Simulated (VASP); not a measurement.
# Ga2PN (P3m1) in VASP: single point with PBEsol

Aim: the single point of Ga2PN with PBEsol.

Program: VASP 6.6.1. These are calculated values, not measurements. Logs are shortened: lines on timing, memory, paths and dates and some standing lists are left out, and cuts for length are marked.

**1. The cell of the first run**

The structure is trigonal, space group P3m1 (No. 156). The conventional cell has a = 3.514 Å, b = 3.514 Å, c = 5.837 Å, α = 90.00°, β = 90.00°, γ = 120.00°. Within 2.6 Å of N (site symmetry 3m) lie 4 Ga at 1.96 to 2.10 Å. P (site symmetry 3m) has 4 Ga at 2.25 to 2.35 Å within 3.0 Å. Ga (site symmetry 3m) has 1 N at 1.96 Å and 3 P at 2.25 Å within 2.6 Å. Ga (site symmetry 3m) has 3 N at 2.10 Å and 1 P at 2.35 Å within 2.8 Å.

**2. Single point, PBEsol**

Input file INCAR:

```
PREC = Accurate
ENCUT = 600
EDIFF = 1E-6
ISMEAR = -1
SIGMA = 0.02
LREAL = False
LASPH = True
NELM = 120
ALGO = Normal
ISIF = 2
LWAVE = False
LCHARG = True
GGA = PS
LELF = True
LVHAR = True
NBANDS = 26
GGA_COMPAT = False
```

Input file KPOINTS:

```
regular mesh
0
Gamma
  6 6 4
```

Input file POSCAR:

```
Ga2PN
1.0
    3.5136474857      0.0000000000      0.0000000000
   -1.7568237429      3.0429079826      0.0000000000
    0.0000000000      0.0000000000      5.8368505508
N P Ga
1 1 2
Direct
    0.6666666667      0.3333333333     -0.0015350822
    0.3333333333      0.6666666667      0.4958318141
    0.6666666667      0.3333333333      0.6632244454
    0.3333333333      0.6666666667      0.0924788227
```

Potentials or basis: VASP PAW PBE potentials, release 64 (N, P, Ga_d).

Command:

```sh
> cat potpaw_PBE.64/N/POTCAR potpaw_PBE.64/P/POTCAR potpaw_PBE.64/Ga_d/POTCAR > POTCAR
> mpirun -np 1 vasp_std > vasp.out
```

OUTCAR:

```text
PREC = Accurate
   ENCUT = 600
   EDIFF = 1E-6
   ISMEAR = -1
   LREAL = False
   LASPH = True
   NELM = 120
   ISIF = 2
   GGA = PS

 ion  position               nearest neighbor table
   1  0.667  0.333  0.998-   3 1.96   4 2.10   4 2.10   4 2.10
   2  0.333  0.667  0.496-   3 2.25   3 2.25   3 2.25   4 2.35
   3  0.667  0.333  0.663-   1 1.96   2 2.25   2 2.25   2 2.25
   4  0.333  0.667  0.092-   1 2.10   1 2.10   1 2.10   2 2.35

  LATTYP: Found a hexagonal cell.
 ALAT       =     3.5136474857
 C/A-ratio  =     1.6611941222

  Lattice vectors:

 A1 = (   3.5136474857,   0.0000000000,   0.0000000000)
 A2 = (  -1.7568237429,   3.0429079826,   0.0000000000)
 A3 = (   0.0000000000,   0.0000000000,   5.8368505508)

Analysis of symmetry for initial positions (statically):
=====================================================================
 Subroutine PRICEL returns:
 Original cell was already a primitive cell.

 Routine SETGRP: Setting up the symmetry group for a
 hexagonal supercell.

 Subroutine GETGRP returns: Found  6 space group operations
 (whereof  6 operations were pure point group operations)
 out of a pool of 24 trial point group operations.

The static configuration has the point symmetry C_3v.

Analysis of symmetry for dynamics (positions and initial velocities):
=====================================================================
 Subroutine PRICEL returns:
 Original cell was already a primitive cell.

 Routine SETGRP: Setting up the symmetry group for a
 hexagonal supercell.

 Subroutine GETGRP returns: Found  6 space group operations
 (whereof  6 operations were pure point group operations)
 out of a pool of 24 trial point group operations.

The dynamic configuration has the point symmetry C_3v.

 Subroutine INISYM returns: Found  6 space group operations
 (whereof  6 operations are pure point group operations),
 and found     1 'primitive' translations

----------------------------------------------------------------------------------------

                                     Primitive cell

  volume of cell :      62.4059

  direct lattice vectors                    reciprocal lattice vectors
     3.513647486  0.000000000  0.000000000     0.284604532  0.164316503  0.000000000
    -1.756823743  3.042907983  0.000000000     0.000000000  0.328633007  0.000000000
     0.000000000  0.000000000  5.836850551     0.000000000  0.000000000  0.171325271

  length of vectors
     3.513647486  3.513647486  5.836850551     0.328633007  0.328633007  0.171325271

  position of ions in fractional coordinates (direct lattice)
     0.666666667  0.333333333  0.998464918
     0.333333333  0.666666667  0.495831814
     0.666666667  0.333333333  0.663224445
     0.333333333  0.666666667  0.092478823

  ion indices of the primitive-cell ions
   primitive index   ion index
                 1           1
                 2           2
                 3           3
                 4           4

----------------------------------------------------------------------------------------

 KPOINTS: regular mesh

Automatic generation of k-mesh.
 Grid dimensions read from file:
 generate k-points for:    6    6    4

 Generating k-lattice:

  Cartesian coordinates                     Fractional coordinates (reciprocal lattice)
     0.047434089  0.027386084  0.000000000     0.166666667  0.000000000  0.000000000
     0.000000000  0.054772168  0.000000000     0.000000000  0.166666667  0.000000000
     0.000000000  0.000000000  0.042831318     0.000000000  0.000000000  0.250000000

  Length of vectors
     0.054772168  0.054772168  0.042831318

  Shift w.r.t. Gamma in fractional coordinates (k-lattice)
     0.000000000  0.000000000  0.000000000

 Subroutine IBZKPT returns following result:
 ===========================================

 Found     24 irreducible k-points:

 Following reciprocal coordinates:
            Coordinates               Weight
  0.000000  0.000000  0.000000      1.000000
  0.166667 -0.000000  0.000000      6.000000
  0.333333 -0.000000  0.000000      6.000000
  0.500000  0.000000  0.000000      3.000000
  0.166667  0.166667  0.000000      6.000000
  0.333333  0.166667  0.000000     12.000000
[... 16 lines left out ...]
  0.333333  0.166667  0.500000     12.000000
  0.333333  0.333333  0.500000      2.000000
   k-points           NKPTS =     24   k-points in BZ     NKDIM =     24   number of bands    NBANDS=     26
   number of dos      NEDOS =    301   number of ions     NIONS =      4
   total plane-waves  NPLWV =  37632
   dimension x,y,z NGX =    28 NGY =   28 NGZ =   48
   dimension x,y,z NGXF=    56 NGYF=   56 NGZF=   96
   ions per type =               1   1   2
   NGX,Y,Z   is equivalent  to a cutoff of  13.25, 13.25, 13.67 a.u.
   NGXF,Y,Z  is equivalent  to a cutoff of  26.50, 26.50, 27.34 a.u.
 SYSTEM =  unknown system
   PREC   = accura    normal or accurate (medium, high low for compatibility)
   ISTART =      0    job   : 0-new  1-cont  2-samecut
   ICHARG =      2    charge: 1-file 2-atom 10-const
   ISPIN  =      1    spin polarized calculation?
   LNONCOLLINEAR =      F non collinear calculations
   LSORBIT =      F    spin-orbit coupling
   LASPH  =      T    aspherical Exc in radial PAW
   ENCUT  =  600.0 eV  44.10 Ry    6.64 a.u.   7.02  7.02 11.66*2*pi/ulx,y,z
   NELM   =    120;   NELMIN=  2; NELMDL= -5     # of ELM steps
   EDIFF  = 0.1E-05   stopping-criterion for ELM
   LREAL  =      F    real-space projection
   EDIFFG = 0.1E-04   stopping-criterion for IOM
   NSW    =      0    number of steps for IOM
   IBRION =     -1    ionic relax: 0-MD 1-quasi-New 2-CG
   NFREE  =      0    steps in history (QN), initial steepest desc. (CG)
   ISIF   =      2    stress and relaxation
   ISYM   =      2    0-nonsym 1-usesym 2-fastsym
   POTIM  = 0.5000    time-step for ionic-motion
   TEBEG  =    0.0;   TEEND  =   0.0 temperature during run
   PSTRESS=    0.0 pullay stress
   NELECT =      36.0000    total number of electrons
   NUPDOWN=      -1.0000    fix difference up-down
   EMIN   =  10.00;   EMAX   =-10.00  energy-range for DOS
   EFERMI =   0.00;   METHOD = LEGACY
   ISMEAR =    -1;   SIGMA  =   0.02  broadening in eV -4-tet -1-fermi 0-gaus
   EFERMI_NEDOS =   21; number of points for ismear=-14 and -15
   IALGO  =     38    algorithm
   IMIX   =      4    mixing-type and parameters
     AMIX     =   0.40;   BMIX     =  1.00
     AMIX_MAG =   1.60;   BMIX_MAG =  1.00
  volume/ion in A,a.u.               =      15.60       105.28
  Fermi-wavevector in a.u.,A,eV,Ry     =   1.362805  2.575329 25.269260  1.857238
  Thomas-Fermi vector in A             =   2.489263
   LORBIT       =      0    0 simple, 1 ext, 2 COOP (PROOUT), +10 PAW based schemes
   GGA     = PS    functional components
   LHFCALC =     F    Hartree Fock is set to
   AEXX    =    0.0000 exact exchange contribution
   IVDW    =     0    specifies the selected vdW correction
   LEPSILON=     F    determine dielectric tensor
   LRPA    =     F    only Hartree local field effects (RPA)
 non-spin polarized calculation
  energy-cutoff  :      600.00
  volume of cell :       62.41
 maximum number of plane-waves:      2094
   NGX = 13   NGY = 13   NGZ = 23

 number of electron      35.9999999 magnetization

 Free energy of the ion-electron system (eV)
  ---------------------------------------------------
  ext. energy  EPLUGINS =         0.00000000
  ---------------------------------------------------
  free energy    TOTEN  =       -21.94915591 eV

  energy without entropy =      -21.94815938  energy(sigma->0) =      -21.94865765

 E-fermi :   5.9562     XC(G=0): -10.8208

 val. band max:        5.9307442488   @ k =   0.0000   0.0000   0.2500
 cond. band min:       6.0035032092   @ k =   0.0000   0.0000   0.0000
 fundamental gap:      0.0727589604
 Fermi energy:         5.9561948331

 k-point     1 :       0.0000    0.0000    0.0000
  band No.  band energies     occupation
      1     -10.4637      2.00000
      2      -9.4835      2.00000
      3      -9.4835      2.00000
      4      -9.4521      2.00000
      5      -9.3887      2.00000
      6      -9.3887      2.00000
[... 18 lines left out ...]
     25      13.0268      0.00000
     26      13.9418      0.00000

 k-point     2 :       0.1667   -0.0000    0.0000
  band No.  band energies     occupation
      1     -10.4087      2.00000
      2      -9.5348      2.00000
      3      -9.4664      2.00000
      4      -9.4005      2.00000
      5      -9.3841      2.00000
      6      -9.3115      2.00000
[... 18 lines left out ...]
     25      13.4056      0.00000
     26      13.7637      0.00000

 k-point     3 :       0.3333   -0.0000    0.0000
  band No.  band energies     occupation
      1     -10.3454      2.00000
      2      -9.5390      2.00000
      3      -9.4463      2.00000
      4      -9.4190      2.00000
      5      -9.3598      2.00000
      6      -9.1635      2.00000
[... 18 lines left out ...]
     25      13.9433      0.00000
     26      15.3064      0.00000

 k-point     4 :       0.5000    0.0000    0.0000
  band No.  band energies     occupation
      1     -10.3314      2.00000
      2      -9.5348      2.00000
      3      -9.4429      2.00000
      4      -9.4268      2.00000
      5      -9.3404      2.00000
      6      -9.1705      2.00000
[... 18 lines left out ...]
     25      13.8353      0.00000
     26      16.0590      0.00000

 k-point     5 :       0.1667    0.1667    0.0000
  band No.  band energies     occupation
      1     -10.3550      2.00000
      2      -9.5405      2.00000
      3      -9.4543      2.00000
      4      -9.4081      2.00000
      5      -9.3749      2.00000
      6      -9.1866      2.00000
[... 18 lines left out ...]
     25      13.3305      0.00000
     26      14.2910      0.00000

 k-point     6 :       0.3333    0.1667    0.0000
  band No.  band energies     occupation
      1     -10.3271      2.00000
      2      -9.5330      2.00000
      3      -9.4545      2.00000
      4      -9.4155      2.00000
      5      -9.3559      2.00000
      6      -9.1554      2.00000
[... 427 lines left out ...]
 k-point    21 :       0.5000    0.0000    0.5000
  band No.  band energies     occupation
      1     -10.3216      2.00000
      2      -9.5148      2.00000
      3      -9.4394      2.00000
      4      -9.4328      2.00000
      5      -9.3406      2.00000
      6      -9.1836      2.00000
[... 18 lines left out ...]
     25      14.4575      0.00000
     26      15.3052      0.00000

 k-point    22 :       0.1667    0.1667    0.5000
  band No.  band energies     occupation
      1     -10.3395      2.00000
      2      -9.5195      2.00000
      3      -9.4514      2.00000
      4      -9.4106      2.00000
      5      -9.3761      2.00000
      6      -9.2024      2.00000
[... 18 lines left out ...]
     25      13.2188      0.00000
     26      14.3516      0.00000

 k-point    23 :       0.3333    0.1667    0.5000
  band No.  band energies     occupation
      1     -10.3171      2.00000
      2      -9.5149      2.00000
      3      -9.4499      2.00000
      4      -9.4188      2.00000
      5      -9.3565      2.00000
      6      -9.1716      2.00000
[... 18 lines left out ...]
     25      13.8943      0.00000
     26      15.1528      0.00000

 k-point    24 :       0.3333    0.3333    0.5000
  band No.  band energies     occupation
      1     -10.3094      2.00000
      2      -9.5125      2.00000
      3      -9.4555      2.00000
      4      -9.4114      2.00000
      5      -9.3631      2.00000
      6      -9.1651      2.00000
[... 18 lines left out ...]
     25      14.4352      0.00000
     26      14.8364      0.00000

------------------------ aborting loop because EDIFF is reached ----------------------------------------

  FORCE on cell =-STRESS in cart. coord.  units (eV):
  Direction    XX          YY          ZZ          XY          YZ          ZX
  --------------------------------------------------------------------------------------
  -------------------------------------------------------------------------------------
  Total       -0.1984709     -0.1984709     -0.1286772      0.0000000      0.0000000     -0.0000000
  in kB       -5.0954408     -5.0954408     -3.3035942      0.0000000      0.0000000     -0.0000000
  external PRESSURE =      -4.4981586 kB  Pullay stress =       0.0000000 kB

 VOLUME and BASIS-vectors are now :
 -----------------------------------------------------------------------------
  energy-cutoff  :      600.00
  volume of cell :       62.41
      direct lattice vectors                 reciprocal lattice vectors
     3.513647486  0.000000000  0.000000000     0.284604532  0.164316503  0.000000000
    -1.756823743  3.042907983  0.000000000     0.000000000  0.328633007  0.000000000
     0.000000000  0.000000000  5.836850551     0.000000000  0.000000000  0.171325271

 POSITION                                       TOTAL-FORCE (eV/Angst)
 -----------------------------------------------------------------------------------
      1.75682      1.01430      5.82789         0.000000     -0.000000      0.042384
     -0.00000      2.02861      2.89410        -0.000000      0.000000     -0.072255
      1.75682      1.01430      3.87114         0.000000      0.000000      0.086847
     -0.00000      2.02861      0.53979        -0.000000      0.000000     -0.056977
 -----------------------------------------------------------------------------------
    total drift:                               -0.000001      0.000000     -0.001050

  FREE ENERGIE OF THE ION-ELECTRON SYSTEM (eV)
  ---------------------------------------------------
  free  energy   TOTEN  =       -21.9491559117 eV

  energy  without entropy=      -21.9481593847  energy(sigma->0) =      -21.94865765
```

Run time: 56 s. Hardware: 1 thread of Intel Xeon (Emerald Rapids), shared host; peak memory 0.21 GiB.

Results:

| Property | Result |
| --- | --- |
| Free energy | -21.9492 eV |
| Pressure | -0.4 GPa |
| Largest force | 0.087 eV/Å |
| Band gap on the k mesh | zero (bands 18 and 19 overlap by 0.07 eV) |

Forces in eV/Å, atoms in the order of the input:
```
N    0.000  0.000  0.042
P    0.000  0.000 -0.072
Ga   0.000  0.000  0.087
Ga   0.000  0.000 -0.057
```

Stress tensor (GPa, compression positive):
```
-0.51  0.00  0.00
 0.00 -0.51  0.00
 0.00  0.00 -0.33
```

Caveat: semilocal functionals underestimate gaps, and a narrow one can read as zero; the PAW data sets were made with another functional, which shifts forces and pressure a little.

The gap in the log of VASP goes by the Fermi energy; the results here count the filled bands.